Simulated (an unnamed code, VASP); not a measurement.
# Cross-check of NaGeF3 between VASP and the unnamed code, part 2 of 3

One calculation is typed for both programs; each brings its own data sets. How far apart do they land? The cell is generated by rule, not measured, and may not be a known phase. The cell is taken from a series of runs on this material, whose earlier steps may have relaxed, scaled, displaced or heated it; both programs get it as it stands.

VASP 6.6.1 and the unnamed code.

So far: Set-up; VASP: zone-centre phonons, PBEsol.

## (2) VASP: zone-centre phonons, PBEsol (continued)

Level of this step: PBEsol; plane waves and PAW (Na_pv, Ge_d, F); invented cell (VASP).

OUTCAR, selected parts (step 2):

```text
ion  position               nearest neighbor table
   1  0.000  0.000  0.195-
   2  0.500  0.500  0.449-   4 1.85   3 2.17   5 2.17   3 2.17   5 2.17
   3  0.500  0.000  0.380-   2 2.17   2 2.17
   4  0.500  0.500  0.114-   2 1.85
   5  0.000  0.500  0.380-   2 2.17   2 2.17

  LATTYP: Found a simple tetragonal cell.
 ALAT       =     4.2688739581
 C/A-ratio  =     1.2952742734

 Subroutine GETGRP returns: Found  8 space group operations
 (whereof  8 operations were pure point group operations)

The static configuration has the point symmetry C_4v.

 Found     30 irreducible k-points:

   k-points           NKPTS =     30   k-points in BZ     NKDIM =     30   number of bands    NBANDS=     27

   dimension x,y,z NGX =    36 NGY =   36 NGZ =   48
   dimension x,y,z NGXF=    72 NGYF=   72 NGZF=   96

   ENCUT  =  600.0 eV  44.10 Ry    6.64 a.u.   8.53  8.53 11.04*2*pi/ulx,y,z

   NELECT =      42.0000    total number of electrons

 k-points in reciprocal lattice and weights: Automatic mesh
   0.00000000  0.00000000  0.00000000       0.007
   0.16666667  0.00000000  0.00000000       0.028
   0.33333333  0.00000000  0.00000000       0.028
   0.50000000  0.00000000  0.00000000       0.014
   0.16666667  0.16666667  0.00000000       0.028
   0.33333333  0.16666667  0.00000000       0.056
   0.50000000  0.16666667  0.00000000       0.028
   0.33333333  0.33333333  0.00000000       0.028
   0.50000000  0.33333333  0.00000000       0.028
[...]
0.50000000  0.33333333  0.50000000       0.028
   0.50000000  0.50000000  0.50000000       0.007

 average (electrostatic) potential at core
       1 -48.8877       2 -78.6160       3 -79.4208       4 -79.1099       5 -79.4208

  Total       -0.0542624     -0.0542624      0.0006802      0.0000000      0.0000000      0.0000000
  in kB       -0.8627959     -0.8627959      0.0108147      0.0000000      0.0000000      0.0000000
  external PRESSURE =      -0.5715923 kB  Pullay stress =       0.0000000 kB

  energy-cutoff  :      600.00
  volume of cell :      100.76
      direct lattice vectors                 reciprocal lattice vectors
     4.268873958  0.000000000  0.000000000     0.234253813  0.000000000  0.000000000
     0.000000000  4.268873958  0.000000000     0.000000000  0.234253813  0.000000000
     0.000000000  0.000000000  5.529362615     0.000000000  0.000000000  0.180852671

[...]
2     0.00000    -0.76909     0.00000
    3     0.00000     0.00000    -1.60066
 ion    5
    1    -3.20623     0.00000     0.00000
    2     0.00000    -0.57097     0.00000
    3     0.00000     0.00000    -0.46580

 Eigenvectors and eigenvalues of the dynamical matrix
 ----------------------------------------------------

   1 f  =   14.900394 THz    93.621934 2PiTHz  497.023631 cm-1    61.623049 meV
             X         Y         Z           dx          dy          dz
      0.000000  0.000000  1.076627    -0.000000    0.000000    0.049916
      2.134437  2.134437  2.480765     0.000000    0.000000    0.478579
      2.134437  0.000000  2.100369    -0.000000    0.000000   -0.059490
      2.134437  2.134437  0.632331    -0.000000   -0.000000   -0.872578
      0.000000  2.134437  2.100369     0.000000   -0.000000   -0.059490

   2 f  =    7.655981 THz    48.103949 2PiTHz  255.376046 cm-1    31.662580 meV
             X         Y         Z           dx          dy          dz
      0.000000  0.000000  1.076627     0.016658   -0.126778    0.000000
      2.134437  2.134437  2.480765    -0.031939    0.243071   -0.000000
      2.134437  0.000000  2.100369     0.017174    0.550811   -0.000000
      2.134437  2.134437  0.632331     0.100706   -0.766418   -0.000000
      0.000000  2.134437  2.100369    -0.072376   -0.130698   -0.000000

   3 f  =    7.655981 THz    48.103949 2PiTHz  255.376046 cm-1    31.662580 meV
             X         Y         Z           dx          dy          dz
      0.000000  0.000000  1.076627     0.126778    0.016658    0.000000
      2.134437  2.134437  2.480765    -0.243071   -0.031939    0.000000
      2.134437  0.000000  2.100369     0.130698   -0.072376   -0.000000
      2.134437  2.134437  0.632331     0.766418    0.100706    0.000000
      0.000000  2.134437  2.100369    -0.550811    0.017174   -0.000000

   4 f  =    7.302010 THz    45.879879 2PiTHz  243.568823 cm-1    30.198672 meV
             X         Y         Z           dx          dy          dz
      0.000000  0.000000  1.076627     0.000000    0.000000   -0.155855
      2.134437  2.134437  2.480765    -0.000000   -0.000000   -0.387556
      2.134437  0.000000  2.100369     0.000000   -0.000000    0.605424
      2.134437  2.134437  0.632331     0.000000    0.000000   -0.304029
      0.000000  2.134437  2.100369    -0.000000   -0.000000    0.605424

   5 f  =    5.686339 THz    35.728320 2PiTHz  189.675842 cm-1    23.516797 meV
             X         Y         Z           dx          dy          dz
      0.000000  0.000000  1.076627     0.018182   -0.567803    0.000000
      2.134437  2.134437  2.480765     0.003197   -0.099844   -0.000000
      2.134437  0.000000  2.100369    -0.026063    0.050257    0.000000
      2.134437  2.134437  0.632331     0.001294   -0.040419   -0.000000
      0.000000  2.134437  2.100369    -0.001609    0.813908   -0.000000

   6 f  =    5.686339 THz    35.728320 2PiTHz  189.675842 cm-1    23.516797 meV
             X         Y         Z           dx          dy          dz
      0.000000  0.000000  1.076627    -0.567803   -0.018182    0.000000
      2.134437  2.134437  2.480765    -0.099844   -0.003197    0.000000
      2.134437  0.000000  2.100369     0.813908    0.001609    0.000000
      2.134437  2.134437  0.632331    -0.040419   -0.001294   -0.000000
      0.000000  2.134437  2.100369     0.050257    0.026063   -0.000000

   7 f  =    5.234985 THz    32.892382 2PiTHz  174.620309 cm-1    21.650149 meV
             X         Y         Z           dx          dy          dz
      0.000000  0.000000  1.076627    -0.000000    0.000000    0.000000
      2.134437  2.134437  2.480765     0.000000    0.000000   -0.000000
      2.134437  0.000000  2.100369    -0.000000    0.000000    0.707107
      2.134437  2.134437  0.632331    -0.000000    0.000000   -0.000000
      0.000000  2.134437  2.100369    -0.000000   -0.000000   -0.707107

   8 f  =    4.260962 THz    26.772412 2PiTHz  142.130384 cm-1    17.621914 meV
             X         Y         Z           dx          dy          dz
      0.000000  0.000000  1.076627     0.000000    0.000000    0.906150
      2.134437  2.134437  2.480765    -0.000000   -0.000000   -0.388129
      2.134437  0.000000  2.100369     0.000000   -0.000000   -0.046438
      2.134437  2.134437  0.632331     0.000000   -0.000000   -0.154707
      0.000000  2.134437  2.100369     0.000000    0.000000   -0.046438

   9 f  =    3.456135 THz    21.715534 2PiTHz  115.284240 cm-1    14.293418 meV
             X         Y         Z           dx          dy          dz
      0.000000  0.000000  1.076627     0.555513    0.406925   -0.000000
      2.134437  2.134437  2.480765    -0.433087   -0.317245    0.000000
      2.134437  0.000000  2.100369     0.317471    0.080619    0.000000
      2.134437  2.134437  0.632331    -0.204287   -0.149645    0.000000
      0.000000  2.134437  2.100369     0.110057    0.232554   -0.000000

  10 f  =    3.456135 THz    21.715534 2PiTHz  115.284240 cm-1    14.293418 meV
             X         Y         Z           dx          dy          dz
      0.000000  0.000000  1.076627     0.406925   -0.555513    0.000000
      2.134437  2.134437  2.480765    -0.317245    0.433087   -0.000000
      2.134437  0.000000  2.100369     0.232554   -0.110057   -0.000000
      2.134437  2.134437  0.632331    -0.149645    0.204287   -0.000000
      0.000000  2.134437  2.100369     0.080619   -0.317471   -0.000000

  11 f/i=    0.031767 THz     0.199597 2PiTHz    1.059630 cm-1     0.131377 meV
             X         Y         Z           dx          dy          dz
      0.000000  0.000000  1.076627    -0.133398   -0.368162    0.000000
      2.134437  2.134437  2.480765    -0.233908   -0.645559    0.000000
      2.134437  0.000000  2.100369    -0.120148   -0.336628    0.000000
      2.134437  2.134437  0.632331    -0.119288   -0.329221    0.000000
      0.000000  2.134437  2.100369    -0.121972   -0.331595    0.000000

  12 f/i=    0.031767 THz     0.199597 2PiTHz    1.059630 cm-1     0.131377 meV
             X         Y         Z           dx          dy          dz
      0.000000  0.000000  1.076627    -0.368162    0.133398    0.000000
      2.134437  2.134437  2.480765    -0.645559    0.233908    0.000000
      2.134437  0.000000  2.100369    -0.331595    0.121972    0.000000
      2.134437  2.134437  0.632331    -0.329221    0.119288    0.000000
      0.000000  2.134437  2.100369    -0.336628    0.120148    0.000000

  13 f/i=    0.059473 THz     0.373683 2PiTHz    1.983821 cm-1     0.245962 meV
             X         Y         Z           dx          dy          dz
      0.000000  0.000000  1.076627     0.000000   -0.000000    0.390012
      2.134437  2.134437  2.480765     0.000000   -0.000000    0.685652
      2.134437  0.000000  2.100369     0.000000   -0.000000    0.357445
      2.134437  2.134437  0.632331     0.000000   -0.000000    0.349627
      0.000000  2.134437  2.100369     0.000000   -0.000000    0.357445

  14 f/i=    4.596808 THz    28.882599 2PiTHz  153.333021 cm-1    19.010863 meV
             X         Y         Z           dx          dy          dz
      0.000000  0.000000  1.076627     0.180800    0.026631   -0.000000
      2.134437  2.134437  2.480765     0.408208    0.060127   -0.000000
      2.134437  0.000000  2.100369     0.198450   -0.107285   -0.000000
      2.134437  2.134437  0.632331    -0.457752   -0.067424   -0.000000
      0.000000  2.134437  2.100369    -0.728370    0.029231   -0.000000

  15 f/i=    4.596808 THz    28.882599 2PiTHz  153.333021 cm-1    19.010863 meV
             X         Y         Z           dx          dy          dz
      0.000000  0.000000  1.076627     0.026631   -0.180800   -0.000000
      2.134437  2.134437  2.480765     0.060127   -0.408208    0.000000
      2.134437  0.000000  2.100369     0.029231    0.728370    0.000000
      2.134437  2.134437  0.632331    -0.067424    0.457752    0.000000
      0.000000  2.134437  2.100369    -0.107285   -0.198450   -0.000000

 MACROSCOPIC STATIC DIELECTRIC TENSOR IONIC CONTRIBUTION
 ------------------------------------------------------
           4.304758     0.000000    -0.000000
           0.000000     4.304758     0.000000
          -0.000000     0.000000     1.073342
 ------------------------------------------------------

 ELASTIC MODULI CONTR FROM IONIC RELAXATION (kBar)
 Direction    XX          YY          ZZ          XY          YZ          ZX
 --------------------------------------------------------------------------------
 XX        -261.4218   -248.4693   -215.3545      0.0000     -0.0000      0.0000
 YY        -248.4693   -261.4218   -215.3545      0.0000      0.0000      0.0000
 ZZ        -215.3545   -215.3545   -731.9998      0.0000      0.0000      0.0000
 XY           0.0000      0.0000      0.0000      0.0000      0.0000      0.0000
 YZ          -0.0000      0.0000      0.0000      0.0000   -183.8725     -0.0000
 ZX           0.0000      0.0000      0.0000      0.0000     -0.0000   -167.6898
 --------------------------------------------------------------------------------

 PIEZOELECTRIC TENSOR IONIC CONTR  for field in x, y, z        (C/m^2)
          XX          YY          ZZ          XY          YZ          ZX
  --------------------------------------------------------------------------------
  x    -0.00000    -0.00000     0.00000     0.00000     0.00000     0.08757
  y     0.00000     0.00000     0.00000     0.00000     0.17638     0.00000
  z     0.20202     0.20202    -0.32218     0.00000     0.00000     0.00000
```

With imaginary modes the cell is no minimum, so the ionic parts of its dielectric, piezoelectric and elastic tensors have no meaning.

(Part 2 of 3 ends here.)

[Lines on the potential files, build, host, timing and source positions are cut from VASP's logs without a mark.]

[Logs are printed without paths, hosts, clocks, repeated set-up lines and the standing remarks that a program may print on its own settings, such as how far it seeks lower states.]

[Hosts, paths, dates, database ids (printed as entryN), source tags and the programs' standing remarks are cut or masked in the printed files.]

[VASP runs that did not converge can be left out without a line of their own.]
